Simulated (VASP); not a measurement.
Method: PBEsol GGA, VASP's PBE PAW potentials (set 64) (plane waves; VASP 6.6.1).

A VASP calculation is set up with these files.

**INCAR**
```
SYSTEM = Ni3Fe(111) slab
LDIPOL = T
LASPH = T
MAGMOM = 3.0 3.0 3.0 3.0 3.0 0.7 0.7 0.7 0.7 0.7 0.7 0.7 0.7 0.7 0.7 0.7 0.7 0.7 0.7 0.7
LMAXMIX = 4   ! l cut-off of mixed one-centre charges
ENCUT = 400   ! plane-wave cut-off (eV)
ALGO = Normal   ! blocked Davidson
LREAL = Auto
ISMEAR = 1
SIGMA = 0.1   ! width (eV)
NELMIN = 4
IDIPOL = 3
DIPOL = 0.5 0.5 0.5
EDIFF = 1E-6   ! SCF stop (eV)
NELM = 100
LVHAR = T
LWAVE = F
ISPIN = 2   ! spin-polarised
LORBIT = 11
GGA = PS
LCHARG = F
PREC = Normal
```

**KPOINTS**
```
Regular mesh
0
G
7 7 1
0 0 0
```

**POSCAR**
```
Ni3Fe(111) slab
1
    4.9316896963     0.0000000000     0.0000000000
   -2.4658448481     4.2709683969     0.0000000000
    0.0000000000     0.0000000000    24.8015497202
Fe Ni
5 15
Direct
  0.3333330000   0.6666670000   0.3378977455
  0.6666670000   0.3333330000   0.4175933568
  1.0000000000   1.0000000000   0.5000000000
  0.3333330000   0.6666670000   0.5824066432
  0.6666670000   0.3333330000   0.6621022545
  0.8323169041   0.1676830959   0.3381187639
  0.8323169041   0.6646348083   0.3381187639
  0.3353651917   0.1676830959   0.3381187639
  0.1665374275   0.8334625725   0.4185749534
  0.1665374275   0.3330738550   0.4185749534
  0.6669261450   0.8334625725   0.4185749534
  0.5000000000   0.5000000000   0.5000000000
  0.5000000000   1.0000000000   0.5000000000
  1.0000000000   0.5000000000   0.5000000000
  0.8334625725   0.1665374275   0.5814250466
  0.8334625725   0.6669261450   0.5814250466
  0.3330738550   0.1665374275   0.5814250466
  0.1676830959   0.8323169041   0.6618812361
  0.1676830959   0.3353651917   0.6618812361
  0.6646348083   0.8323169041   0.6618812361
```

POTCAR, in this order: Fe Ni (PBE.64 set). Program: vasp_std. Read from the step before: WAVECAR.

Output of the run:

**OUTCAR**
```
 ion  position               nearest neighbor table
   1  0.333  0.667  0.338-   9 2.46  10 2.46  11 2.46   6 2.47   8 2.47   8 2.47   6 2.47   7 2.47
                             7 2.47
   2  0.667  0.333  0.418-   6 2.43   7 2.43   8 2.43  11 2.47   9 2.47  11 2.47   9 2.47  10 2.47
                            10 2.47  13 2.49  14 2.49  12 2.49
   3  0.000  0.000  0.500-  14 2.47  14 2.47  12 2.47  12 2.47  13 2.47  13 2.47  16 2.47  10 2.47
                            17 2.47  11 2.47  15 2.47   9 2.47
   4  0.333  0.667  0.582-  18 2.43  19 2.43  20 2.43  17 2.47  15 2.47  17 2.47  15 2.47  16 2.47
                            16 2.47  13 2.49  14 2.49  12 2.49
   5  0.667  0.333  0.662-  15 2.46  16 2.46  17 2.46  18 2.47  20 2.47  20 2.47  18 2.47  19 2.47
                            19 2.47
   6  0.832  0.168  0.338-   2 2.43   7 2.45   8 2.45  11 2.45  10 2.45   1 2.47   1 2.47   7 2.48
                             8 2.48
   7  0.832  0.665  0.338-   2 2.43   6 2.45   8 2.45  11 2.45   9 2.45   1 2.47   1 2.47   6 2.48
                             8 2.48
   8  0.335  0.168  0.338-   2 2.43   7 2.45   6 2.45  10 2.45   9 2.45   1 2.47   1 2.47   7 2.48
                             6 2.48
   9  0.167  0.833  0.419-   8 2.45   7 2.45   1 2.46  10 2.46  11 2.46   2 2.47   2 2.47  10 2.47
                            11 2.47   3 2.47  14 2.47  13 2.47
  10  0.167  0.333  0.419-   8 2.45   6 2.45   1 2.46   9 2.46  11 2.46   2 2.47   2 2.47   9 2.47
                            11 2.47   3 2.47  12 2.47  14 2.47
  11  0.667  0.833  0.419-   7 2.45   6 2.45   1 2.46  10 2.46   9 2.46   2 2.47   2 2.47  10 2.47
                             9 2.47   3 2.47  12 2.47  13 2.47
  12  0.500  0.500  0.500-  13 2.47  13 2.47   3 2.47   3 2.47  14 2.47  14 2.47  17 2.47  11 2.47
                            10 2.47  16 2.47   4 2.49   2 2.49
  13  0.500  0.000  0.500-  12 2.47  12 2.47  14 2.47  14 2.47   3 2.47   3 2.47  15 2.47   9 2.47
                            17 2.47  11 2.47   4 2.49   2 2.49
  14  0.000  0.500  0.500-   3 2.47   3 2.47  13 2.47  13 2.47  12 2.47  12 2.47  15 2.47   9 2.47
                            16 2.47  10 2.47   4 2.49   2 2.49
  15  0.833  0.167  0.581-  20 2.45  19 2.45   5 2.46  16 2.46  17 2.46   4 2.47   4 2.47  16 2.47
                            17 2.47   3 2.47  14 2.47  13 2.47
  16  0.833  0.667  0.581-  20 2.45  18 2.45   5 2.46  15 2.46  17 2.46   4 2.47   4 2.47  15 2.47
                            17 2.47   3 2.47  12 2.47  14 2.47
  17  0.333  0.167  0.581-  19 2.45  18 2.45   5 2.46  16 2.46  15 2.46   4 2.47   4 2.47  16 2.47
                            15 2.47   3 2.47  12 2.47  13 2.47
  18  0.168  0.832  0.662-   4 2.43  19 2.45  20 2.45  17 2.45  16 2.45   5 2.47   5 2.47  19 2.48
                            20 2.48
  19  0.168  0.335  0.662-   4 2.43  18 2.45  20 2.45  17 2.45  15 2.45   5 2.47   5 2.47  18 2.48
                            20 2.48
  20  0.665  0.832  0.662-   4 2.43  19 2.45  18 2.45  16 2.45  15 2.45   5 2.47   5 2.47  19 2.48
                            18 2.48
  LATTYP: Found a hexagonal cell.
 ALAT       =     4.9316896963
 C/A-ratio  =     5.0290166753
 Subroutine PRICEL returns:
 Original cell was already a primitive cell.
 Subroutine GETGRP returns: Found 12 space group operations
The static configuration has the point symmetry D_3d.
The dynamic configuration has the point symmetry D_3d.
The overall configuration has the point symmetry D_3d.
 Subroutine INISYM returns: Found 12 space group operations
 Subroutine IBZKPT returns following result:
 Found      8 irreducible k-points:

 Following reciprocal coordinates:
            Coordinates               Weight
  0.000000  0.000000  0.000000      1.000000
  0.142857 -0.000000  0.000000      6.000000
  0.285714 -0.000000  0.000000      6.000000
  0.428571 -0.000000  0.000000      6.000000
  0.142857  0.142857  0.000000      6.000000
  0.285714  0.142857  0.000000     12.000000
  0.428571  0.142857  0.000000      6.000000
  0.285714  0.285714  0.000000      6.000000
   k-points           NKPTS =      8   k-points in BZ     NKDIM =      8   number of bands    NBANDS=    127
   number of dos      NEDOS =    301   number of ions     NIONS =     20
   total plane-waves  NPLWV =  72576
   dimension x,y,z NGX =    24 NGY =   24 NGZ =  126
   dimension x,y,z NGXF=    48 NGYF=   48 NGZF=  252
   ions per type =               5  15
   PREC   = normal    normal or accurate (medium, high low for compatibility)
   ISTART =      1    job   : 0-new  1-cont  2-samecut
   ICHARG =      0    charge: 1-file 2-atom 10-const
   ISPIN  =      2    spin polarized calculation?
   LNONCOLLINEAR =      F non collinear calculations
...
```

### OSZICAR
```
       N       E                     dE             d eps       ncg     rms          rms(c)
DAV:   1    -0.132002798288E+03   -0.13200E+03   -0.21380E-06  2813   0.271E-02    0.181E-02
DAV:   2    -0.132002851895E+03   -0.53607E-04   -0.94662E-05  4861   0.180E-01    0.106E-01
DAV:   3    -0.132002794754E+03    0.57141E-04   -0.76042E-05  4738   0.158E-01    0.199E-02
DAV:   4    -0.132002795798E+03   -0.10447E-05   -0.38238E-06  3179   0.328E-02    0.587E-03
DAV:   5    -0.132002796193E+03   -0.39458E-06   -0.53327E-07  2260   0.910E-03
   1 F= -.13200280E+03 E0= -.13200329E+03  d E =0.148353E-02  mag=    24.0625
```

OUTCAR:
```
------------------------ aborting loop because EDIFF is reached ----------------------------------------
  FORCE on cell =-STRESS in cart. coord.  units (eV):
  Direction    XX          YY          ZZ          XY          YZ          ZX
  --------------------------------------------------------------------------------------
  Total       -7.9059146     -7.9059140     -3.1188331     -0.0000000      0.0000000     -0.0000000
  in kB      -24.2472105    -24.2472087     -9.5653704     -0.0000000      0.0000000     -0.0000000
  external PRESSURE =     -19.3532632 kB  Pullay stress =       0.0000000 kB
  volume of cell :      522.40
      direct lattice vectors                 reciprocal lattice vectors
     4.931689696  0.000000000  0.000000000     0.202770260  0.117069468  0.000000000
    -2.465844848  4.270968397  0.000000000     0.000000000  0.234138937  0.000000000
     0.000000000  0.000000000 24.801549720     0.000000000  0.000000000  0.040320061
 POSITION                                       TOTAL-FORCE (eV/Angst)
 -----------------------------------------------------------------------------------
     -0.00000      2.84731      8.38039         0.000000      0.000000      0.082220
      2.46585      1.42365     10.35696         0.000000      0.000000     -0.219867
      0.00000      0.00000     12.40077         0.000000      0.000000      0.000000
     -0.00000      2.84731     14.44459         0.000000      0.000000      0.219867
      2.46585      1.42365     16.42116         0.000000      0.000000     -0.082220
      3.69125      0.71617      8.38587        -0.029675      0.017133      0.075835
      2.46584      2.83863      8.38587        -0.000000     -0.034266      0.075835
      1.24044      0.71617      8.38587         0.029675      0.017133      0.075835
     -1.23388      3.55969     10.38131         0.007689     -0.004439      0.017712
      0.00000      1.42255     10.38131         0.000000      0.008879      0.017712
      1.23388      3.55969     10.38131        -0.007689     -0.004439      0.017712
      1.23292      2.13548     12.40077         0.000000      0.000000      0.000000
      2.46584      0.00000     12.40077         0.000000      0.000000      0.000000
     -1.23292      2.13548     12.40077         0.000000      0.000000      0.000000
      3.69972      0.71128     14.42024        -0.007689      0.004439     -0.017712
      2.46584      2.84842     14.42024        -0.000000     -0.008879     -0.017712
      1.23196      0.71128     14.42024         0.007689      0.004439     -0.017712
     -1.22540      3.55480     16.41568         0.029675     -0.017133     -0.075835
      0.00000      1.43233     16.41568         0.000000      0.034266     -0.075835
      1.22541      3.55480     16.41568        -0.029675     -0.017133     -0.075835
 -----------------------------------------------------------------------------------
    total drift:                                0.000000      0.000000      0.000000
  FREE ENERGIE OF THE ION-ELECTRON SYSTEM (eV)
  ---------------------------------------------------
  free  energy   TOTEN  =      -132.0027961930 eV

  energy  without entropy=     -132.0042797270  energy(sigma->0) =     -132.00329070

 total charge

# of ion       s       p       d       tot
------------------------------------------
    1        0.488   0.428   6.112   7.028
    2        0.492   0.545   6.163   7.200
    3        0.498   0.544   6.149   7.191
    4        0.492   0.545   6.163   7.200
    5        0.488   0.428   6.112   7.028
    6        0.521   0.435   8.321   9.277
    7        0.521   0.435   8.321   9.277
    8        0.521   0.435   8.321   9.277
    9        0.525   0.558   8.341   9.425
   10        0.525   0.558   8.341   9.425
   11        0.525   0.558   8.341   9.425
   12        0.528   0.553   8.331   9.412
   13        0.528   0.553   8.331   9.412
   14        0.528   0.553   8.331   9.412
   15        0.525   0.558   8.341   9.425
   16        0.525   0.558   8.341   9.425
   17        0.525   0.558   8.341   9.425
   18        0.521   0.435   8.321   9.277
   19        0.521   0.435   8.321   9.277
   20        0.521   0.435   8.321   9.277
--------------------------------------------------
tot         10.318  10.111 155.663 176.092

 magnetization (x)

# of ion       s       p       d       tot
------------------------------------------
    1        0.015  -0.002   2.905   2.918
    2        0.008  -0.000   2.826   2.833
    3        0.011   0.002   2.833   2.846
    4        0.008  -0.000   2.826   2.833
    5        0.015  -0.002   2.905   2.918
    6       -0.015  -0.039   0.683   0.629
    7       -0.015  -0.039   0.683   0.629
    8       -0.015  -0.039   0.683   0.629
    9       -0.018  -0.045   0.726   0.663
   10       -0.018  -0.045   0.726   0.663
   11       -0.018  -0.045   0.726   0.663
   12       -0.013  -0.039   0.709   0.657
   13       -0.013  -0.039   0.709   0.657
   14       -0.013  -0.039   0.709   0.657
   15       -0.018  -0.045   0.726   0.663
   16       -0.018  -0.045   0.726   0.663
   17       -0.018  -0.045   0.726   0.663
   18       -0.015  -0.039   0.683   0.629
   19       -0.015  -0.039   0.683   0.629
   20       -0.015  -0.039   0.683   0.629
--------------------------------------------------
tot         -0.178  -0.621  24.877  24.077
```
(Selected blocks of OUTCAR.)

This is a single-point run: the electronic loop converged, with the atoms held fixed. The geometry is not fully relaxed, as forces of up to 0.22 eV/Å remain.

The cell is a thin slab with vacuum, built from Ni3Fe (L1_2): (111) face.
